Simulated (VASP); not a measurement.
```
CSi
1.0
    1.53853    -2.66481     0.00000
    1.53853     2.66481     0.00000
    0.00000     0.00000     5.05198
Si C
2 2
Direct
  0.66667   0.33333   0.49964
  0.33333   0.66667   0.99964
  0.66667   0.33333   0.87536
  0.33333   0.66667   0.37536
```

All values below come from PBEsol GGA, VASP's PBE PAW potentials (set 64) (plane waves; VASP). Numerical set-up: 600 eV cut-off, 12×12×6 Γ-centred mesh, Gaussian smearing of 0.050 eV, potentials Si C.

Each row applies one change to this cell, which was relaxed at other settings and keeps the small stress of the first row; at a fixed cut-off the stress holds a Pulay part, so it need not integrate to ΔE exactly. Stress is in GPa, positive when the cell is compressed; gaps are those on the k-mesh, and 0.00 means metallic.

```
change                                            ΔE (meV/atom)     σxx     σyy     σzz  largest shear component, with its sign (GPa)  gap (eV)
------------------------------------------------  -------------  ------  ------  ------  --------------------------------------------  --------
none                                                        0.0   -0.05   -0.05   -0.26                                          0.00      2.11
isotropic strain of +0.5 % with the ions relaxed            1.6   -3.28   -3.28   -3.47                                          0.00      2.14
isotropic strain of -0.5 %                                  1.7    3.41    3.41    3.12                                          0.00      2.08
isotropic strain of +1.0 % with the ions relaxed            6.2   -6.33   -6.33   -6.44                                          0.00      2.17
isotropic strain of -1.0 %                                  6.7    7.09    7.09    6.71                                          0.00      2.06
isotropic strain of +1.5 % with the ions relaxed            ___     ___     ___     ___                                           ___       ___
isotropic strain of -1.5 % with the ions relaxed           15.3   11.00   11.00   10.56                                          0.00      2.03
isotropic strain of +2.0 % with the ions relaxed           24.3  -11.85  -11.85  -11.84                                          0.00      2.22
isotropic strain of -2.0 % with the ions relaxed           27.5   15.16   15.16   14.64                                          0.00      2.00
isotropic strain of +2.5 % with the ions relaxed           37.4  -14.34  -14.34  -14.29                                          0.00      2.25
isotropic strain of -2.5 % with the ions relaxed           43.5   19.58   19.58   18.97                                          0.00      1.97
isotropic strain of +3.0 % with the ions relaxed            ___     ___     ___     ___                                           ___       ___
isotropic strain of -3.0 % with the ions relaxed           63.6   24.27   24.27   23.56                                          0.00      1.94
```

### Question
Some entries are withheld; supply them.

### Answer

- isotropic strain of +1.5 % with the ions relaxed, ΔE (meV/atom): 13.8
- isotropic strain of +1.5 % with the ions relaxed, σxx: -9.18
- isotropic strain of +1.5 % with the ions relaxed, σyy: -9.18
- isotropic strain of +1.5 % with the ions relaxed, σzz: -9.23
- isotropic strain of +1.5 % with the ions relaxed, largest shear component, with its sign (GPa): 0.00
- isotropic strain of +1.5 % with the ions relaxed, gap (eV): 2.20
- isotropic strain of +3.0 % with the ions relaxed, ΔE (meV/atom): 53.2
- isotropic strain of +3.0 % with the ions relaxed, σxx: -16.67
- isotropic strain of +3.0 % with the ions relaxed, σyy: -16.67
- isotropic strain of +3.0 % with the ions relaxed, σzz: -16.56
- isotropic strain of +3.0 % with the ions relaxed, largest shear component, with its sign (GPa): 0.00
- isotropic strain of +3.0 % with the ions relaxed, gap (eV): 2.27

Failed runs are left out, and for metals the shear rows, which the mesh's noise covers.

The compound is SiC in the wurtzite structure, the rare 2H polytype.
